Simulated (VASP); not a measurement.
# CBr₂F₂: screened Coulomb integrals of an active space by constrained RPA

CBr₂F₂, molecule in box, 5 atoms in the cell. PBE, constrained RPA for the effective Coulomb interaction; PAW potentials F_GW, C_GW, Br_GW (PBE set).

Room added around the molecule (Å): 8; Target states: HOMO-1 to LUMO+1; Empty bands asked for: 337; Cutoff of the response function (eV): 80.

## Input

INCAR.step1:
```
SYSTEM = CBr2F2
ENCUT = 490
PREC = Accurate
ISMEAR = -1
SIGMA = 0.02
LASPH = .TRUE.
EDIFF = 1E-7
GGA = PE
ALGO = Normal
NELM = 150
LWAVE = .TRUE.
LCHARG = .FALSE.
```

INCAR.step2, as INCAR.step1 but for:
```
- NELM = 150
+ NELM = 40
+ NELMIN = 12
+ NBANDS = 353
+ LOPTICS = .TRUE.
```

INCAR.step3:
```
SYSTEM = CBr2F2
ENCUT = 490 ; PREC = Accurate
ISMEAR = -1 ; SIGMA = 0.02
LASPH = .True. ; GGA = PE
ALGO = CRPA ; NBANDS = 356
ENCUTGW = 80 ; PRECFOCK = Fast
LOCALIZED_BASIS = BLOCH ; LWAVE = .False.
LCHARG = .False. ; NCRPA_BANDS = 15 16 17 18
NTARGET_STATES = 15 16 17 18
```

KPOINTS:
```
k-points
0
Gamma
  1 1 1
```

POSCAR:
```
CBr2F2
1.0
    9.8900000000      0.0000000000      0.0000000000
    0.0000000000     10.6500000000      0.0000000000
    0.0000000000      0.0000000000     10.6300000000
F C Br
2 1 2
Direct
    0.4046916100      0.4570281700      0.6236312300
    0.5953083900      0.3755258300      0.5728598300
    0.5032962500      0.4594507000      0.5393979200
    0.4310920100      0.4149812200      0.3763687700
    0.5847118200      0.6244741700      0.5380903100
```

Commands (each step's output is kept before the next begins):
```
cat potpaw_PBE.64/F_GW/POTCAR potpaw_PBE.64/C_GW/POTCAR potpaw_PBE.64/Br_GW/POTCAR > POTCAR
cp INCAR.step1 INCAR
mpirun -np 4 vasp_std > vasp.out
cp INCAR.step2 INCAR
mpirun -np 4 vasp_std > vasp.out
cp INCAR.step3 INCAR
mpirun -np 4 vasp_std > vasp.out
```

## Result

- Screened Coulomb integral, mean over all pairs of target states (eV): 6.29
- Bare Coulomb integral, mean over all pairs (eV): 7.82
- Screened exchange between different states, mean (eV): 0.31
- Bare exchange between different states, mean (eV): 0.48

Target levels:

| Band | Energy (eV) | Occupation |
|---|---|---|
| 15 | -6.97 | 1.00 |
| 16 | -6.68 | 1.00 |
| 17 | -2.17 | 0.00 |
| 18 | -0.81 | 0.00 |

Screened density-density integrals (eV):

| Band | 15 | 16 | 17 | 18 |
|---|---|---|---|---|
| 15 | 6.87 | 6.36 | 6.13 | 5.85 |
| 16 | 6.36 | 7.00 | 6.19 | 5.84 |
| 17 | 6.13 | 6.19 | 6.84 | 6.27 |
| 18 | 5.85 | 5.84 | 6.27 | 6.64 |

Screened exchange integrals (eV):

| Band | 15 | 16 | 17 | 18 |
|---|---|---|---|---|
| 15 | 6.87 | 0.29 | 0.19 | 0.15 |
| 16 | 0.29 | 7.00 | 0.25 | 0.14 |
| 17 | 0.19 | 0.25 | 6.84 | 0.84 |
| 18 | 0.15 | 0.14 | 0.84 | 6.64 |

Bare density-density integrals (eV):

| Band | 15 | 16 | 17 | 18 |
|---|---|---|---|---|
| 15 | 8.58 | 7.98 | 7.45 | 6.91 |
| 16 | 7.98 | 8.84 | 7.55 | 6.88 |
| 17 | 7.45 | 7.55 | 8.87 | 8.20 |
| 18 | 6.91 | 6.88 | 8.20 | 8.85 |

VASP 6.6.1 took 166 s on 4 cores (Intel Xeon Platinum 8259CL @ 2.50GHz (Skylake/Cascade Lake)), a shared host.
